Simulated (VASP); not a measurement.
VASP runs on ZnSiP2 (space group I-42d) share one base input (PBE GGA, plane waves, VASP's PBE PAW potentials (set 64)) and change the settings named in each case.

KPOINTS:
```
Automatic mesh
0
Gamma
6 6 6
0 0 0
```

File POSCAR:
```
ZnSiP2
1
   -2.7000000000     2.7000000000     5.2200000000
    2.7000000000    -2.7000000000     5.2200000000
    2.7000000000     2.7000000000    -5.2200000000
Zn Si P
2 2 4
Direct
  0.0000000000   0.0000000000   0.0000000000
  0.7500000000   0.2500000000   0.5000000000
  0.5000000000   0.5000000000   0.0000000000
  0.2500000000   0.7500000000   0.5000000000
  0.8750000000   0.8560000000   0.4810000000
  0.1440000000   0.6250000000   0.0190000000
  0.3750000000   0.3940000000   0.5190000000
  0.6060000000   0.1250000000   0.9810000000
```

INCAR:
```
SYSTEM = ZnSiP2
PREC = Accurate
ENCUT = 300
EDIFF = 1E-6
NELM = 100
ALGO = Normal
LREAL = .FALSE.
LASPH = .TRUE.
ISMEAR = 0
SIGMA = 0.05
GGA = PE
LMAXMIX = 4
LWAVE = .FALSE.
LCHARG = .FALSE.
ISIF = 2
```

POTCAR, in this order: Zn Si P (PBE.64 set). Program: vasp_std.

```json
[
 {"change": "base run", "E(σ→0) (eV/atom)": "-4.6464", "pressure (GPa)": "1.36", "gap on the mesh (eV)": "1.30"},
 {"change": "KPOINTS 5×5×5 Γ-centred mesh shifted by (0.5, 0.5, 0.5)", "E(σ→0) (eV/atom)": "-4.6464", "pressure (GPa)": "1.36", "gap on the mesh (eV)": "1.52"},
 {"change": "KPOINTS 5×5×5 Γ-centred mesh", "E(σ→0) (eV/atom)": "-4.6462", "pressure (GPa)": "1.35", "gap on the mesh (eV)": "1.30"},
 {"change": "SIGMA = 0.3", "E(σ→0) (eV/atom)": "-4.6464", "pressure (GPa)": "1.36", "gap on the mesh (eV)": "1.30"},
 {"change": "NBANDS = 58", "E(σ→0) (eV/atom)": "-4.6464", "pressure (GPa)": "1.37", "gap on the mesh (eV)": "1.30"}
]
```
 Energies of different potentials or functionals have different zeros. At this cut-off the stress carries a Pulay error, which pulls relaxed volumes low.

The structure is a typed ZnSiP2 crystal. The cell was not relaxed at this level, forces remain on its atoms, and it may have been scaled.
